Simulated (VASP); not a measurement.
Computed with PBE GGA, VASP's PBE PAW potentials (set 64) (plane waves; VASP).

VASP input:

POSCAR:
```
GaZn31Se32
1.0
 11.4825331932   0.0000000000   0.0000000000
  0.0000000000  11.4825331932   0.0000000000
  0.0000000000   0.0000000000  11.4825331932
Zn Se Ga
31 32 1
Direct
  0.5000000000   0.0000000000   0.0000000000
  0.7500000000   0.2500000000   0.0000000000
  0.7500000000   0.0000000000   0.2500000000
  0.0000000000   0.0000000000   0.0000000000
  0.2500000000   0.2500000000   0.0000000000
  0.5000000000   0.5000000000   0.0000000000
  0.7500000000   0.7500000000   0.0000000000
  0.2500000000   0.0000000000   0.2500000000
  0.5000000000   0.2500000000   0.2500000000
  0.7500000000   0.5000000000   0.2500000000
  0.5000000000   0.0000000000   0.5000000000
  0.7500000000   0.2500000000   0.5000000000
  0.7500000000   0.0000000000   0.7500000000
  0.0000000000   0.5000000000   0.0000000000
  0.2500000000   0.7500000000   0.0000000000
  0.0000000000   0.2500000000   0.2500000000
  0.2500000000   0.5000000000   0.2500000000
  0.5000000000   0.7500000000   0.2500000000
  0.0000000000   0.0000000000   0.5000000000
  0.2500000000   0.2500000000   0.5000000000
  0.7500000000   0.7500000000   0.5000000000
  0.2500000000   0.0000000000   0.7500000000
  0.5000000000   0.2500000000   0.7500000000
  0.7500000000   0.5000000000   0.7500000000
  0.0000000000   0.7500000000   0.2500000000
  0.0000000000   0.5000000000   0.5000000000
  0.2500000000   0.7500000000   0.5000000000
  0.0000000000   0.2500000000   0.7500000000
  0.2500000000   0.5000000000   0.7500000000
  0.5000000000   0.7500000000   0.7500000000
  0.0000000000   0.7500000000   0.7500000000
  0.6250000000   0.1250000000   0.1250000000
  0.8750000000   0.3750000000   0.1250000000
  0.8750000000   0.1250000000   0.3750000000
  0.1250000000   0.1250000000   0.1250000000
  0.3750000000   0.3750000000   0.1250000000
  0.6250000000   0.6250000000   0.1250000000
  0.8750000000   0.8750000000   0.1250000000
  0.3750000000   0.1250000000   0.3750000000
  0.6254110000   0.3791210000   0.3785040000
  0.8750000000   0.6250000000   0.3750000000
  0.6250000000   0.1250000000   0.6250000000
  0.8750000000   0.3750000000   0.6250000000
  0.8750000000   0.1250000000   0.8750000000
  0.1250000000   0.6250000000   0.1250000000
  0.3750000000   0.8750000000   0.1250000000
  0.1250000000   0.3750000000   0.3750000000
  0.3759330000   0.6266830000   0.3753560000
  0.6250000000   0.8750000000   0.3750000000
  0.1250000000   0.1250000000   0.6250000000
  0.3760700000   0.3791300000   0.6264600000
  0.6229020000   0.6213890000   0.6265330000
  0.8750000000   0.8750000000   0.6250000000
  0.3750000000   0.1250000000   0.8750000000
  0.6250000000   0.3750000000   0.8750000000
  0.8750000000   0.6250000000   0.8750000000
  0.1250000000   0.8750000000   0.3750000000
  0.1250000000   0.6250000000   0.6250000000
  0.3750000000   0.8750000000   0.6250000000
  0.1250000000   0.3750000000   0.8750000000
  0.3750000000   0.6250000000   0.8750000000
  0.6250000000   0.8750000000   0.8750000000
  0.1250000000   0.8750000000   0.8750000000
  0.4995310000   0.4975700000   0.5034010000
```

**KPOINTS**
```
Automatic mesh
0
Gamma
1 1 1
0 0 0
```

INCAR:
```
ALGO = Fast
EDIFF = 1E-5
EDIFFG = -0.03
ENCUT = 400
GGA = PE
IBRION = 2
ISIF = 2
ISMEAR = 0
ISYM = 0
LASPH = T
LCHARG = F
LMAXMIX = 4
LREAL = Auto
LWAVE = F
NELECT = 568.0
NELM = 100
NELMIN = 4
NSW = 60
PREC = Normal
SIGMA = 0.05
SYSTEM = GaZn31Se32
```

POTCAR, in this order: Zn Se Ga (PBE.64 set). Program: vasp_gam.

Output of the run:

### OUTCAR
```
 ion  position               nearest neighbor table
   1  0.500  0.000  0.000-  32 2.49  46 2.49  54 2.49  62 2.49
   2  0.750  0.250  0.000-  32 2.49  33 2.49  44 2.49  55 2.49
   3  0.750  0.000  0.250-  32 2.49  34 2.49  38 2.49  49 2.49
   4  0.000  0.000  0.000-  35 2.49  38 2.49  44 2.49  63 2.49
   5  0.250  0.250  0.000-  35 2.49  36 2.49  54 2.49  60 2.49
   6  0.500  0.500  0.000-  36 2.49  37 2.49  55 2.49  61 2.49
   7  0.750  0.750  0.000-  37 2.49  38 2.49  56 2.49  62 2.49
   8  0.250  0.000  0.250-  35 2.49  39 2.49  46 2.49  57 2.49
   9  0.500  0.250  0.250-  32 2.49  36 2.49  39 2.49  40 2.54
  10  0.750  0.500  0.250-  40 2.48  37 2.49  33 2.49  41 2.49
  11  0.500  0.000  0.500-  39 2.49  42 2.49  49 2.49  59 2.49
  12  0.750  0.250  0.500-  34 2.49  42 2.49  43 2.49  40 2.49
  13  0.750  0.000  0.750-  42 2.49  44 2.49  53 2.49  62 2.49
  14  0.000  0.500  0.000-  33 2.49  45 2.49  56 2.49  60 2.49
  15  0.250  0.750  0.000-  45 2.49  46 2.49  61 2.49  63 2.49
  16  0.000  0.250  0.250-  33 2.49  34 2.49  35 2.49  47 2.49
  17  0.250  0.500  0.250-  36 2.49  45 2.49  47 2.49  48 2.51
  18  0.500  0.750  0.250-  48 2.47  46 2.49  37 2.49  49 2.49
  19  0.000  0.000  0.500-  34 2.49  50 2.49  53 2.49  57 2.49
  20  0.250  0.250  0.500-  39 2.49  47 2.49  50 2.49  51 2.53
  21  0.750  0.750  0.500-  41 2.49  49 2.49  53 2.49  52 2.53
  22  0.250  0.000  0.750-  50 2.49  54 2.49  59 2.49  63 2.49
  23  0.500  0.250  0.750-  42 2.49  54 2.49  55 2.49  51 2.50
  24  0.750  0.500  0.750-  52 2.47  43 2.49  55 2.49  56 2.49
  25  0.000  0.750  0.250-  38 2.49  41 2.49  45 2.49  57 2.49
  26  0.000  0.500  0.500-  41 2.49  43 2.49  47 2.49  58 2.49
  27  0.250  0.750  0.500-  48 2.48  57 2.49  58 2.49  59 2.49
  28  0.000  0.250  0.750-  43 2.49  44 2.49  50 2.49  60 2.49
  29  0.250  0.500  0.750-  51 2.46  58 2.49  60 2.49  61 2.49
  30  0.500  0.750  0.750-  59 2.49  61 2.49  62 2.49  52 2.49
  31  0.000  0.750  0.750-  53 2.49  56 2.49  58 2.49  63 2.49
  32  0.625  0.125  0.125-   1 2.49   2 2.49   3 2.49   9 2.49
  33  0.875  0.375  0.125-   2 2.49  10 2.49  14 2.49  16 2.49
  34  0.875  0.125  0.375-   3 2.49  12 2.49  16 2.49  19 2.49
  35  0.125  0.125  0.125-   4 2.49   5 2.49   8 2.49  16 2.49
  36  0.375  0.375  0.125-   5 2.49   6 2.49   9 2.49  17 2.49
  37  0.625  0.625  0.125-   6 2.49   7 2.49  10 2.49  18 2.49
  38  0.875  0.875  0.125-   3 2.49   4 2.49   7 2.49  25 2.49
  39  0.375  0.125  0.375-   8 2.49   9 2.49  11 2.49  20 2.49
  40  0.625  0.379  0.379-  64 2.45  10 2.48  12 2.49   9 2.54
  41  0.875  0.625  0.375-  10 2.49  21 2.49  25 2.49  26 2.49
  42  0.625  0.125  0.625-  11 2.49  12 2.49  13 2.49  23 2.49
  43  0.875  0.375  0.625-  12 2.49  24 2.49  26 2.49  28 2.49
  44  0.875  0.125  0.875-   2 2.49   4 2.49  13 2.49  28 2.49
  45  0.125  0.625  0.125-  14 2.49  15 2.49  17 2.49  25 2.49
  46  0.375  0.875  0.125-   1 2.49   8 2.49  15 2.49  18 2.49
  47  0.125  0.375  0.375-  16 2.49  17 2.49  20 2.49  26 2.49
  48  0.376  0.627  0.375-  18 2.47  27 2.48  17 2.51  64 2.52
  49  0.625  0.875  0.375-   3 2.49  11 2.49  18 2.49  21 2.49
  50  0.125  0.125  0.625-  19 2.49  20 2.49  22 2.49  28 2.49
  51  0.376  0.379  0.626-  64 2.42  29 2.46  23 2.50  20 2.53
  52  0.623  0.621  0.627-  64 2.46  24 2.47  30 2.49  21 2.53
  53  0.875  0.875  0.625-  13 2.49  19 2.49  21 2.49  31 2.49
  54  0.375  0.125  0.875-   1 2.49   5 2.49  22 2.49  23 2.49
  55  0.625  0.375  0.875-   2 2.49   6 2.49  23 2.49  24 2.49
  56  0.875  0.625  0.875-   7 2.49  14 2.49  24 2.49  31 2.49
  57  0.125  0.875  0.375-   8 2.49  19 2.49  25 2.49  27 2.49
  58  0.125  0.625  0.625-  26 2.49  27 2.49  29 2.49  31 2.49
  59  0.375  0.875  0.625-  11 2.49  22 2.49  27 2.49  30 2.49
  60  0.125  0.375  0.875-   5 2.49  14 2.49  28 2.49  29 2.49
  61  0.375  0.625  0.875-   6 2.49  15 2.49  29 2.49  30 2.49
  62  0.625  0.875  0.875-   1 2.49   7 2.49  13 2.49  30 2.49
  63  0.125  0.875  0.875-   4 2.49  15 2.49  22 2.49  31 2.49
  64  0.500  0.498  0.503-  51 2.42  40 2.45  52 2.46  48 2.52
 Subroutine IBZKPT returns following result:
 Found      1 irreducible k-points:

 Following reciprocal coordinates:
            Coordinates               Weight
  0.000000  0.000000  0.000000      1.000000
   k-points           NKPTS =      1   k-points in BZ     NKDIM =      1   number of bands    NBANDS=    340
   number of dos      NEDOS =    301   number of ions     NIONS =     64
   total plane-waves  NPLWV = 175616
   dimension x,y,z NGX =    56 NGY =   56 NGZ =   56
...
```

### OSZICAR
```
       N       E                     dE             d eps       ncg     rms          rms(c)
DAV:   1     0.684085354372E+04    0.68409E+04   -0.21800E+05   680   0.181E+03
DAV:   2     0.129864375691E+04   -0.55422E+04   -0.53922E+04   680   0.497E+02
DAV:   3    -0.377737313252E+02   -0.13364E+04   -0.12465E+04   740   0.198E+02
DAV:   4    -0.194776497712E+03   -0.15700E+03   -0.15442E+03   776   0.676E+01
DAV:   5    -0.199383281960E+03   -0.46068E+01   -0.45761E+01   760   0.109E+01    0.277E+01
RMM:   6    -0.190301952147E+03    0.90813E+01   -0.26418E+01   680   0.109E+01    0.208E+01
RMM:   7    -0.189611785787E+03    0.69017E+00   -0.11197E+01   680   0.605E+00    0.577E+00
RMM:   8    -0.189758321087E+03   -0.14654E+00   -0.17695E+00   688   0.241E+00    0.279E+00
RMM:   9    -0.189689237288E+03    0.69084E-01   -0.57694E-01   680   0.187E+00    0.175E+00
RMM:  10    -0.189675425996E+03    0.13811E-01   -0.12670E-01   680   0.986E-01    0.286E-01
RMM:  11    -0.189678735052E+03   -0.33091E-02   -0.24300E-02   703   0.282E-01    0.381E-01
RMM:  12    -0.189678318485E+03    0.41657E-03   -0.90445E-03   686   0.259E-01    0.711E-02
RMM:  13    -0.189678307236E+03    0.11249E-04   -0.91471E-04   693   0.566E-02    0.409E-02
RMM:  14    -0.189678333121E+03   -0.25885E-04   -0.25237E-04   690   0.356E-02    0.236E-02
RMM:  15    -0.189678325070E+03    0.80503E-05   -0.11863E-04   632   0.282E-02    0.662E-03
RMM:  16    -0.189678326861E+03   -0.17901E-05   -0.25748E-05   414   0.818E-03
   1 F= -.18967833E+03 E0= -.18967833E+03  d E =-.189678E+03
       N       E                     dE             d eps       ncg     rms          rms(c)
DAV:   1    -0.189726980424E+03   -0.48655E-01   -0.10590E+01   736   0.546E+00    0.744E-01
RMM:   2    -0.189741549300E+03   -0.14569E-01   -0.17266E-01   680   0.655E-01    0.248E-01
RMM:   3    -0.189742943300E+03   -0.13940E-02   -0.20960E-02   684   0.253E-01    0.182E-01
RMM:   4    -0.189743014445E+03   -0.71145E-04   -0.38401E-03   699   0.123E-01    0.138E-01
RMM:   5    -0.189742947694E+03    0.66751E-04   -0.10473E-03   681   0.612E-02    0.384E-02
RMM:   6    -0.189742971256E+03   -0.23563E-04   -0.25543E-04   660   0.241E-02    0.207E-02
RMM:   7    -0.189742966014E+03    0.52423E-05   -0.59735E-05   502   0.129E-02
   2 F= -.18974297E+03 E0= -.18974297E+03  d E =-.646392E-01
       N       E                     dE             d eps       ncg     rms          rms(c)
DAV:   1    -0.189751872359E+03   -0.89011E-02   -0.52183E+00   728   0.383E+00    0.523E-01
RMM:   2    -0.189758644343E+03   -0.67720E-02   -0.80940E-02   680   0.457E-01    0.171E-01
RMM:   3    -0.189759259960E+03   -0.61562E-03   -0.95855E-03   682   0.175E-01    0.123E-01
RMM:   4    -0.189759275310E+03   -0.15350E-04   -0.16697E-03   695   0.840E-02    0.919E-02
RMM:   5    -0.189759246403E+03    0.28907E-04   -0.47483E-04   680   0.419E-02    0.271E-02
RMM:   6    -0.189759257615E+03   -0.11212E-04   -0.11636E-04   601   0.163E-02    0.142E-02
RMM:   7    -0.189759255359E+03    0.22559E-05   -0.27660E-05   455   0.865E-03
   3 F= -.18975926E+03 E0= -.18975926E+03  d E =-.809285E-01
       N       E                     dE             d eps       ncg     rms          rms(c)
DAV:   1    -0.189759468054E+03   -0.21044E-03   -0.22644E-01   752   0.801E-01    0.110E-01
RMM:   2    -0.189759759555E+03   -0.29150E-03   -0.34682E-03   680   0.944E-02    0.351E-02
RMM:   3    -0.189759786274E+03   -0.26720E-04   -0.41001E-04   665   0.361E-02    0.249E-02
RMM:   4    -0.189759787086E+03   -0.81157E-06   -0.70803E-05   557   0.170E-02
   4 F= -.18975979E+03 E0= -.18975979E+03  d E =-.814602E-01
       N       E                     dE             d eps       ncg     rms          rms(c)
DAV:   1    -0.189766363819E+03   -0.65775E-02   -0.18230E+00   712   0.229E+00    0.324E-01
RMM:   2    -0.189769145228E+03   -0.27814E-02   -0.32011E-02   680   0.280E-01    0.894E-02
RMM:   3    -0.189769433550E+03   -0.28832E-03   -0.37194E-03   683   0.107E-01    0.751E-02
RMM:   4    -0.189769437390E+03   -0.38396E-05   -0.55835E-04   697   0.488E-02    0.544E-02
RMM:   5    -0.189769426668E+03    0.10722E-04   -0.15512E-04   647   0.251E-02    0.144E-02
RMM:   6    -0.189769429288E+03   -0.26203E-05   -0.30360E-05   461   0.945E-03
   5 F= -.18976943E+03 E0= -.18976943E+03  d E =-.964220E-02
       N       E                     dE             d eps       ncg     rms          rms(c)
DAV:   1    -0.189769162694E+03    0.26397E-03   -0.20803E+00   712   0.245E+00    0.346E-01
RMM:   2    -0.189772382221E+03   -0.32195E-02   -0.36989E-02   680   0.303E-01    0.948E-02
RMM:   3    -0.189772712334E+03   -0.33011E-03   -0.42656E-03   681   0.116E-01    0.808E-02
RMM:   4    -0.189772720772E+03   -0.84379E-05   -0.66469E-04   697   0.532E-02    0.601E-02
RMM:   5    -0.189772707213E+03    0.13559E-04   -0.18337E-04   650   0.270E-02    0.152E-02
RMM:   6    -0.189772710313E+03   -0.30995E-05   -0.35466E-05   476   0.102E-02
   6 F= -.18977271E+03 E0= -.18977271E+03  d E =-.129232E-01
       N       E                     dE             d eps       ncg     rms          rms(c)
DAV:   1    -0.189773826037E+03   -0.11188E-02   -0.60082E-01   736   0.135E+00    0.150E-01
RMM:   2    -0.189774369443E+03   -0.54341E-03   -0.62257E-03   680   0.144E-01    0.484E-02
RMM:   3    -0.189774432602E+03   -0.63159E-04   -0.79207E-04   683   0.542E-02    0.364E-02
RMM:   4    -0.189774435161E+03   -0.25595E-05   -0.12591E-04   692   0.253E-02    0.268E-02
RMM:   5    -0.189774432427E+03    0.27348E-05   -0.33392E-05   473   0.123E-02
   7 F= -.18977443E+03 E0= -.18977443E+03  d E =-.172211E-02
```

### OUTCAR
```
------------------------ aborting loop because EDIFF is reached ----------------------------------------
  FORCE on cell =-STRESS in cart. coord.  units (eV):
  Direction    XX          YY          ZZ          XY          YZ          ZX
  --------------------------------------------------------------------------------------
  Total       17.5107769     17.5109515     17.5069823      0.0840923      0.0031476      0.0326455
  in kB       18.5311712     18.5313560     18.5271555      0.0889926      0.0033310      0.0345478
  external PRESSURE =      18.5298943 kB  Pullay stress =       0.0000000 kB
  volume of cell :     1513.96
      direct lattice vectors                 reciprocal lattice vectors
    11.482533193  0.000000000  0.000000000     0.087088797  0.000000000  0.000000000
     0.000000000 11.482533193  0.000000000     0.000000000  0.087088797  0.000000000
     0.000000000  0.000000000 11.482533193     0.000000000  0.000000000  0.087088797
  FREE ENERGIE OF THE ION-ELECTRON SYSTEM (eV)
  ---------------------------------------------------
  free  energy   TOTEN  =      -189.7744324265 eV

  energy  without entropy=     -189.7744324265  energy(sigma->0) =     -189.77443243

 reached required accuracy - stopping structural energy minimisation
```
(Selected blocks of OUTCAR.)

CONTCAR:
```
GaZn31Se32
   1.00000000000000
    11.4825331932000001    0.0000000000000000    0.0000000000000000
     0.0000000000000000   11.4825331932000001    0.0000000000000000
     0.0000000000000000    0.0000000000000000   11.4825331932000001
  Zn              Se              Ga
    31    32     1
Direct
     0.5000377396664535    0.0001125223865128    0.0000885200538288
     0.7502937499403667    0.2496441591767682    0.0003029376286295
     0.7502655500338116    0.0001422192677501    0.2498079448548182
     0.0000028835686398    0.0000121214096886    0.0000351452439709
     0.2498572733236677    0.2497951566360375    0.0000212855272390
     0.4999630134971227    0.4999471551589730    0.0001233992069181
     0.7502628809170679    0.7502968740902011    0.9998987066153663
     0.2498380417665906    0.0000343924374960    0.2498698605595481
     0.4988612993957828    0.2490033875481797    0.2490226748523189
     0.7516435433809048    0.5018253795105689    0.2485447839273555
     0.4999739059487874    0.0000456216390913    0.4999912826319003
     0.7515736097867521    0.2485129287405456    0.5017185406303819
     0.7502646613443679    0.9999067446822579    0.7502650443072731
     0.9999776590666892    0.4999941925472881    0.0001341724077782
     0.2496618351781033    0.7503591561561269    0.0003009880843630
     0.9999402550402818    0.2498040455241599    0.2498317183067392
     0.2486730214999135    0.4985486511893648    0.2486813396926250
     0.5017745040974622    0.7517069849643175    0.2484304820580602
     0.9999495140701271    0.0000414696576090    0.5000748721886529
     0.2485986238797095    0.2486511572914568    0.4986232845579703
     0.7512108797026698    0.7511793005992208    0.4987889678790208
     0.2497380993396165    0.0001622551200429    0.7502928874913980
     0.5017408708955403    0.2483377322493015    0.7517753605608976
     0.7519090393050248    0.4979692911221499    0.7520072456303798
     0.0001493983102933    0.7503113690280523    0.2497971379743590
     0.0000266352069602    0.4999737011388380    0.4999739671466671
     0.2484184506758665    0.7516994300605673    0.5016758799827622
     0.0002042339305517    0.2496873896178844    0.7502952518821978
     0.2478282383404389    0.5022568622482194    0.7522131532497526
     0.4982506767795304    0.7517431091830442    0.7518066277718332
     0.9998227496542180    0.7503714922389991    0.7502747642868887
     0.6250770258281858    0.1252558832775741    0.1253382058157477
     0.8748351172176603    0.3749187230193775    0.1252347101626319
     0.8748631515101123    0.1251982684072676    0.3749341676370801
     0.1250145498679731    0.1250277634845690    0.1250358156651526
     0.3751473889710462    0.3751067849700072    0.1249962616776752
     0.6249394133000027    0.6249857792128709    0.1247981824842441
     0.8750026371298798    0.8749962373488470    0.1250415627345490
     0.3751294008042238    0.1250380165400778    0.3751378593876485
     0.6249504828293339    0.3753404534654190    0.3753885796602003
     0.8751635372688118    0.6250582614047188    0.3752469173887357
     0.6249559992360595    0.1248602087439869    0.6250184356646886
     0.8752878384071259    0.3750492595184596    0.6250053062790684
     0.8750059991789035    0.1250371763555308    0.8750327180373164
     0.1252152676944964    0.6251346469001877    0.1252858707240947
     0.3748666317935211    0.8748708648642161    0.1252419160768079
     0.1249366641747649    0.3751223182515075    0.3751333353644098
     0.3748619422887878    0.6252918663828886    0.3750409468859896
     0.6250185011461528    0.8750862513450502    0.3752271847524220
     0.1251703472915837    0.1251638074553581    0.6251560076614160
     0.3744958368843453    0.3748424142728854    0.6257681004824333
     0.6251956048928539    0.6251692810004027    0.6256504001287122
     0.8747479810494989    0.8747858690349657    0.6251251621360100
     0.3748707644842161    0.1251319717174185    0.8749478554850362
     0.6249320033410851    0.3750213481449188    0.8753285920556436
     0.8749363374858494    0.6251582548157801    0.8749589025801050
     0.1251842361208898    0.8748947253344275    0.3749069968881830
     0.1247245050110136    0.6250980570066822    0.6249237662296750
     0.3750647123186347    0.8751729081974955    0.6250049370155251
     0.1250233843547568    0.3748548357913252    0.8750690475420086
     0.3750877555390179    0.6250576105778256    0.8753871837604752
     0.6251243651318578    0.8749174178612338    0.8749450005735789
     0.1250227540185728    0.8749970336510964    0.8750352226794071
     0.4992820258854729    0.5001724490249192    0.5012406211914304
```

The cell is charged, with a uniform compensating background. The supercell is sampled at Γ alone, which is coarse: total energies, pressure and levels can be off, energies of defects by several tenths of an eV.

The cell is a supercell with a defect, built from ZnSe (zinc blende): Ga_Zn, charge -1. The run is not spin-polarised, so no state with unpaired spins was tried.
